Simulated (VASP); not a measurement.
# HoZnN in VASP: density of states with PBE

Aim: the density of states of HoZnN with PBE.

Program: VASP 6.6.1. These are calculated values, not measurements. Logs are shortened: lines on timing, memory, paths and dates and some standing lists are left out, and cuts for length are marked.

## 1. Starting point

The cell holds a slab with vacuum, 3 atoms: a = 3.933 Å, b = 3.965 Å, c = 14.256 Å, α = 90.00°, β = 90.00°, γ = 59.38°.

The cell was built by a generator and needn't be a form met in nature.

## 2. Density of states, PBE

Contents of POSCAR:

```
HoZnN
1.0
    3.9334390000      0.0000000000      0.0000000000
    2.0196150000      3.4119290000      0.0000000000
    0.0000000000      0.0000000000     14.2561490000
N Zn Ho
1 1 1
Direct
    0.3002720000      0.2893410000      0.1943640000
    0.9342040000      0.9796150000      0.1342020000
    0.2784030000      0.2993300000      0.0227510000
```

Contents of INCAR.step1:

```
PREC     = Accurate       # precision mode
ENCUT    = 520            # plane-wave cutoff, eV
EDIFF    = 1E-6           # SCF threshold, eV
ISMEAR   = -1             # smearing method
SIGMA    = 0.1            # smearing width, eV
LREAL    = F              # projectors in reciprocal space
LASPH    = T              # aspherical terms in the spheres
NELM     = 100            # most SCF steps
ALGO     = Normal         # electronic algorithm
ISIF     = 2              # what is computed and relaxed
LWAVE    = F              # write WAVECAR
LCHARG   = T              # write CHGCAR
LMAXMIX  = 6              # l up to which the mixer works
GGA      = PE             # functional
NBANDS   = 26             # bands
```

Contents of KPOINTS.step1:

```
Automatic mesh
0
Gamma
  5 5 1
  0.5 0.5 0
```

Contents of INCAR.step2:

```
PREC     = Accurate       # precision mode
ENCUT    = 520            # plane-wave cutoff, eV
EDIFF    = 1E-6           # SCF threshold, eV
ISMEAR   = 0              # smearing method
SIGMA    = 0.1            # smearing width, eV
LREAL    = F              # projectors in reciprocal space
LASPH    = T              # aspherical terms in the spheres
NELM     = 100            # most SCF steps
ALGO     = Normal         # electronic algorithm
ISIF     = 2              # what is computed and relaxed
LWAVE    = F              # write WAVECAR
LCHARG   = F              # write CHGCAR
LMAXMIX  = 6              # l up to which the mixer works
GGA      = PE             # functional
LORBIT   = 11             # projections on sites
NBANDS   = 26             # bands
NEDOS    = 2001           # points of the DOS
ICHARG   = 11             # starting density
```

Contents of KPOINTS.step2:

```
regular mesh
0
Gamma
  8 8 1
```

Potentials or basis: VASP PAW PBE potentials, release 64 (N, Zn, Ho).

Run with:

```bash
$ cat potpaw_PBE.64/N/POTCAR potpaw_PBE.64/Zn/POTCAR potpaw_PBE.64/Ho/POTCAR > POTCAR
$ cp INCAR.step1 INCAR
$ cp KPOINTS.step1 KPOINTS
$ mpirun -np 1 vasp_std > vasp.out
$ cp INCAR.step2 INCAR
$ cp KPOINTS.step2 KPOINTS
$ mpirun -np 1 vasp_std > vasp.out
```

OUTCAR:

```text
PREC = Accurate
   ENCUT = 520
   EDIFF = 1E-6
   ISMEAR = 0
   LREAL = F
   LASPH = T
   NELM = 100
   ISIF = 2
   GGA = PE
   LORBIT = 11
   ICHARG = 11

 ion  position               nearest neighbor table
   1  0.300  0.289  0.194-   2 2.31   3 2.45
   2  0.934  0.980  0.134-   1 2.31   3 2.73   3 2.78   3 2.81
   3  0.278  0.299  0.023-   1 2.45   2 2.73   2 2.78   2 2.81

  LATTYP: Found a simple monoclinic cell.
 ALAT       =     3.9120303941
 B/A-ratio  =     3.6441815538
 C/A-ratio  =     1.0054725050
 COS(beta)  =    -0.4892150130

  Lattice vectors:

 A1 = (   1.9138240000,  -3.4119290000,   0.0000000000)
 A2 = (   0.0000000000,   0.0000000000,  14.2561490000)
 A3 = (  -3.9334390000,   0.0000000000,   0.0000000000)

Analysis of symmetry for initial positions (statically):
=====================================================================
 Subroutine PRICEL returns:
 Original cell was already a primitive cell.

 Routine SETGRP: Setting up the symmetry group for a
 simple monoclinic supercell.

 Subroutine GETGRP returns: Found  1 space group operations
 (whereof  1 operations were pure point group operations)
 out of a pool of  4 trial point group operations.

The static configuration has the point symmetry C_1 .

Analysis of symmetry for dynamics (positions and initial velocities):
=====================================================================
 Subroutine PRICEL returns:
 Original cell was already a primitive cell.

 Routine SETGRP: Setting up the symmetry group for a
 simple monoclinic supercell.

 Subroutine GETGRP returns: Found  1 space group operations
 (whereof  1 operations were pure point group operations)
 out of a pool of  4 trial point group operations.

The dynamic configuration has the point symmetry C_1 .

 Subroutine INISYM returns: Found  1 space group operations
 (whereof  1 operations are pure point group operations),
 and found     1 'primitive' translations

----------------------------------------------------------------------------------------

                                     Primitive cell

  volume of cell :     191.3263

  direct lattice vectors                    reciprocal lattice vectors
     3.933439000  0.000000000  0.000000000     0.254230458 -0.150486029  0.000000000
     2.019615000  3.411929000  0.000000000     0.000000000  0.293089335  0.000000000
     0.000000000  0.000000000 14.256149000     0.000000000  0.000000000  0.070145170

  length of vectors
     3.933439000  3.964858667 14.256149000     0.295430484  0.293089335  0.070145170

  position of ions in fractional coordinates (direct lattice)
     0.300272000  0.289341000  0.194364000
     0.934204000  0.979615000  0.134202000
     0.278403000  0.299330000  0.022751000

  ion indices of the primitive-cell ions
   primitive index   ion index
                 1           1
                 2           2
                 3           3

----------------------------------------------------------------------------------------

 KPOINTS: regular mesh

Automatic generation of k-mesh.
 Grid dimensions read from file:
 generate k-points for:    8    8    1

 Generating k-lattice:

  Cartesian coordinates                     Fractional coordinates (reciprocal lattice)
     0.031778807 -0.018810754  0.000000000     0.125000000  0.000000000  0.000000000
     0.000000000  0.036636167  0.000000000     0.000000000  0.125000000  0.000000000
     0.000000000  0.000000000  0.070145170     0.000000000  0.000000000  1.000000000

  Length of vectors
     0.036928811  0.036636167  0.070145170

  Shift w.r.t. Gamma in fractional coordinates (k-lattice)
     0.000000000  0.000000000  0.000000000

 Subroutine IBZKPT returns following result:
 ===========================================

 Found     34 irreducible k-points:

 Following reciprocal coordinates:
            Coordinates               Weight
  0.000000  0.000000  0.000000      1.000000
  0.125000  0.000000  0.000000      2.000000
  0.250000  0.000000  0.000000      2.000000
  0.375000  0.000000  0.000000      2.000000
  0.500000  0.000000  0.000000      1.000000
  0.000000  0.125000  0.000000      2.000000
[... 16 lines left out ...]
  0.125000  0.375000  0.000000      2.000000
  0.250000  0.375000  0.000000      2.000000
 [... further k-points ...]
   k-points           NKPTS =     34   k-points in BZ     NKDIM =     34   number of bands    NBANDS=     26
   number of dos      NEDOS =   2001   number of ions     NIONS =      3
   total plane-waves  NPLWV =  97200
   dimension x,y,z NGX =    30 NGY =   30 NGZ =  108
   dimension x,y,z NGXF=    60 NGYF=   60 NGZF=  216
   ions per type =               1   1   1
   NGX,Y,Z   is equivalent  to a cutoff of  12.68, 12.58, 12.59 a.u.
   NGXF,Y,Z  is equivalent  to a cutoff of  25.36, 25.16, 25.19 a.u.
 SYSTEM =  unknown system
   PREC   = accura    normal or accurate (medium, high low for compatibility)
   ISTART =      0    job   : 0-new  1-cont  2-samecut
   ICHARG =     11    charge: 1-file 2-atom 10-const
   ISPIN  =      1    spin polarized calculation?
   LNONCOLLINEAR =      F non collinear calculations
   LSORBIT =      F    spin-orbit coupling
   LASPH  =      T    aspherical Exc in radial PAW
   ENCUT  =  520.0 eV  38.22 Ry    6.18 a.u.   7.31  7.37 26.51*2*pi/ulx,y,z
   NELM   =    100;   NELMIN=  2; NELMDL=  0     # of ELM steps
   EDIFF  = 0.1E-05   stopping-criterion for ELM
   LREAL  =      F    real-space projection
[... 7 lines left out ...]
   TEBEG  =    0.0;   TEEND  =   0.0 temperature during run
   PSTRESS=    0.0 pullay stress
   NELECT =      38.0000    total number of electrons
   NUPDOWN=      -1.0000    fix difference up-down
   EMIN   =  10.00;   EMAX   =-10.00  energy-range for DOS
   EFERMI =   0.00;   METHOD = LEGACY
   ISMEAR =     0;   SIGMA  =   0.10  broadening in eV -4-tet -1-fermi 0-gaus
   EFERMI_NEDOS =   21; number of points for ismear=-14 and -15
   IALGO  =     38    algorithm
   IMIX   =      4    mixing-type and parameters
     AMIX     =   0.40;   BMIX     =  1.00
     AMIX_MAG =   1.60;   BMIX_MAG =  1.00
  volume/ion in A,a.u.               =      63.78       430.38
  Fermi-wavevector in a.u.,A,eV,Ry     =   0.955164  1.804998 12.413109  0.912338
  Thomas-Fermi vector in A             =   2.083976
   LORBIT       =     11    0 simple, 1 ext, 2 COOP (PROOUT), +10 PAW based schemes
   GGA     = PE    functional components
   LHFCALC =     F    Hartree Fock is set to
   AEXX    =    0.0000 exact exchange contribution
   IVDW    =     0    specifies the selected vdW correction
   LEPSILON=     F    determine dielectric tensor
   LRPA    =     F    only Hartree local field effects (RPA)
 non-spin polarized calculation
 Gauss-broadening in eV      SIGMA  =   0.10
  energy-cutoff  :      520.00
  volume of cell :      191.33
 maximum number of plane-waves:      5207
 NGX is ok and might be reduce to    30

 number of electron      38.0000006 magnetization

 Free energy of the ion-electron system (eV)
  ---------------------------------------------------
  ext. energy  EPLUGINS =         0.00000000
  ---------------------------------------------------
  free energy    TOTEN  =       -10.42199272 eV

  energy without entropy =      -10.21585014  energy(sigma->0) =      -10.31892143

 E-fermi :  -2.6833     XC(G=0):  -4.2041

 val. band max:       -2.6870052430   @ k =   0.0000   0.0000   0.0000
 cond. band min:      -2.6811335685   @ k =   0.1250   0.1250   0.0000
 fundamental gap:      0.0058716745
 Fermi energy:        -2.6832501425

 k-point     1 :       0.0000    0.0000    0.0000
  band No.  band energies     occupation
      1     -49.2395      2.00000
      2     -24.6141      2.00000
      3     -24.5374      2.00000
      4     -24.5214      2.00000
      5     -14.5573      2.00000
      6      -9.0992      2.00000
[... 18 lines left out ...]
     25       0.0886      0.00000
     26       1.7671      0.00000

 k-point     2 :       0.1250    0.0000    0.0000
  band No.  band energies     occupation
      1     -49.2381      2.00000
      2     -24.6097      2.00000
      3     -24.5698      2.00000
      4     -24.5301      2.00000
      5     -14.5175      2.00000
      6      -9.1099      2.00000
[... 18 lines left out ...]
     25       0.4630      0.00000
     26       1.7554      0.00000

 k-point     3 :       0.2500    0.0000    0.0000
  band No.  band energies     occupation
      1     -49.2347      2.00000
      2     -24.6517      2.00000
      3     -24.5953      2.00000
      4     -24.5499      2.00000
      5     -14.4198      2.00000
      6      -9.1088      2.00000
[... 18 lines left out ...]
     25       0.9597      0.00000
     26       1.6317      0.00000

 k-point     4 :       0.3750    0.0000    0.0000
  band No.  band energies     occupation
      1     -49.2313      2.00000
      2     -24.7293      2.00000
      3     -24.5838      2.00000
      4     -24.5693      2.00000
      5     -14.3197      2.00000
      6      -9.0904      2.00000
[... 18 lines left out ...]
     25       1.5390      0.00000
     26       2.0999      0.00000

 k-point     5 :       0.5000    0.0000    0.0000
  band No.  band energies     occupation
      1     -49.2299      2.00000
      2     -24.7611      2.00000
      3     -24.5805      2.00000
      4     -24.5757      2.00000
      5     -14.2776      2.00000
      6      -9.0814      2.00000
[... 18 lines left out ...]
     25       1.4856      0.00000
     26       2.1680      0.00000

 k-point     6 :       0.0000    0.1250    0.0000
  band No.  band energies     occupation
      1     -49.2382      2.00000
      2     -24.6098      2.00000
      3     -24.5575      2.00000
      4     -24.5409      2.00000
      5     -14.5205      2.00000
      6      -9.1015      2.00000
[... 427 lines left out ...]
 k-point    21 :      -0.1250    0.2500    0.0000
  band No.  band energies     occupation
      1     -49.2325      2.00000
      2     -24.6865      2.00000
      3     -24.5876      2.00000
      4     -24.5793      2.00000
      5     -14.3603      2.00000
      6      -9.0835      2.00000
[... 18 lines left out ...]
     25       1.2987      0.00000
     26       1.8497      0.00000

 k-point    22 :       0.0000    0.3750    0.0000
  band No.  band energies     occupation
      1     -49.2317      2.00000
      2     -24.7105      2.00000
      3     -24.5861      2.00000
      4     -24.5774      2.00000
      5     -14.3382      2.00000
      6      -9.0760      2.00000
[... 18 lines left out ...]
     25       1.5311      0.00000
     26       2.0987      0.00000

 k-point    23 :       0.1250    0.3750    0.0000
  band No.  band energies     occupation
      1     -49.2328      2.00000
      2     -24.6692      2.00000
      3     -24.5946      2.00000
      4     -24.5842      2.00000
      5     -14.3680      2.00000
      6      -9.0959      2.00000
[... 18 lines left out ...]
     25       1.2856      0.00000
     26       1.7827      0.00000

 k-point    24 :       0.2500    0.3750    0.0000
  band No.  band energies     occupation
      1     -49.2329      2.00000
      2     -24.6717      2.00000
      3     -24.5942      2.00000
      4     -24.5802      2.00000
      5     -14.3680      2.00000
      6      -9.0977      2.00000
[... 18 lines left out ...]
     25       1.3191      0.00000
     26       1.8141      0.00000

 [... further k-points ...]

------------------------ aborting loop because EDIFF is reached ----------------------------------------

  FORCE on cell =-STRESS in cart. coord.  units (eV):
  Direction    XX          YY          ZZ          XY          YZ          ZX
  --------------------------------------------------------------------------------------
  -------------------------------------------------------------------------------------
  Total      -13.7945433    -14.0350125     -9.6242299     -0.0196497     -0.3080579      0.2606974
  in kB     -115.5163022   -117.5300053    -80.5938571     -0.1645476     -2.5796947      2.1830954
  external PRESSURE =    -104.5467215 kB  Pullay stress =       0.0000000 kB

 VOLUME and BASIS-vectors are now :
 -----------------------------------------------------------------------------
  energy-cutoff  :      520.00
  volume of cell :      191.33
      direct lattice vectors                 reciprocal lattice vectors
     3.933439000  0.000000000  0.000000000     0.254230458 -0.150486029  0.000000000
     2.019615000  3.411929000  0.000000000     0.000000000  0.293089335  0.000000000
     0.000000000  0.000000000 14.256149000     0.000000000  0.000000000  0.070145170

 POSITION                                       TOTAL-FORCE (eV/Angst)
 -----------------------------------------------------------------------------------
      1.76546      0.98721      2.77088         0.012529     -0.020342     -3.959807
      5.65308      3.34238      1.91320         0.062902     -0.103921      3.117559
      1.69961      1.02129      0.32434        -0.075431      0.124263      0.842247
 -----------------------------------------------------------------------------------
    total drift:                               -0.012652      0.010065     -0.137083

  FREE ENERGIE OF THE ION-ELECTRON SYSTEM (eV)
  ---------------------------------------------------
  free  energy   TOTEN  =       -10.4219927181 eV

  energy  without entropy=      -10.2158501448  energy(sigma->0) =      -10.31892143

 total charge

# of ion       s       p       d       f       tot
--------------------------------------------------
    1        1.316   1.991   0.000   0.000   3.307
    2        0.631   0.322   9.721   0.000  10.675
    3        2.098   5.707   0.333  10.720  18.858
--------------------------------------------------
tot          4.045   8.020  10.054  10.720  32.840
```

It took 5.4 min on 1 thread of Intel Xeon Platinum 8559C (Emerald Rapids), shared host; peak memory 0.42 GiB.

What came out:

```yaml
Valence_electrons_inside_the_program's_atomic_spheres: N 3.31; Zn 10.68; Ho 18.86
```

States per cell in windows of 1 eV (zero at the Fermi level; states under -8 eV left out):
```tsv
from (eV)	total	Ho3_f	Zn2_d	N1_p	Ho3_d	Zn2_s	Zn2_p
-8.0	0.00	0.00	0.00	0.00	0.00	0.00	0.00
-7.0	9.98	0.01	9.53	0.03	0.02	0.01	0.00
-6.0	0.02	0.00	0.02	0.00	0.00	0.00	0.00
-5.0	0.02	0.00	0.00	0.00	0.00	0.00	0.00
-4.0	1.98	0.01	0.03	0.21	0.06	0.54	0.03
-3.0	0.00	0.00	0.00	0.00	0.00	0.00	0.00
-2.0	1.82	0.05	0.02	0.47	0.07	0.03	0.13
-1.0	13.68	10.20	0.08	1.25	0.17	0.03	0.14
0.0	5.70	3.38	0.04	0.48	0.26	0.03	0.06
1.0	2.27	0.07	0.03	0.21	0.38	0.03	0.06
2.0	0.86	0.01	0.02	0.07	0.25	0.01	0.03
3.0	3.05	0.03	0.04	0.23	0.69	0.06	0.07
4.0	2.26	0.02	0.03	0.11	0.64	0.07	0.13
5.0	0.36	0.00	0.00	0.02	0.06	0.02	0.04
6.0	0.00	0.00	0.00	0.00	0.00	0.00	0.00
```

Caveat: the k mesh is coarse (spacing up to 0.37 Å⁻¹), so the values aren't converged; the run has no spin polarisation; without U or exact exchange the f levels are misplaced, which can close gaps and shift moments and volumes. The run has no spin-orbit coupling, so splittings on Ho are missing.
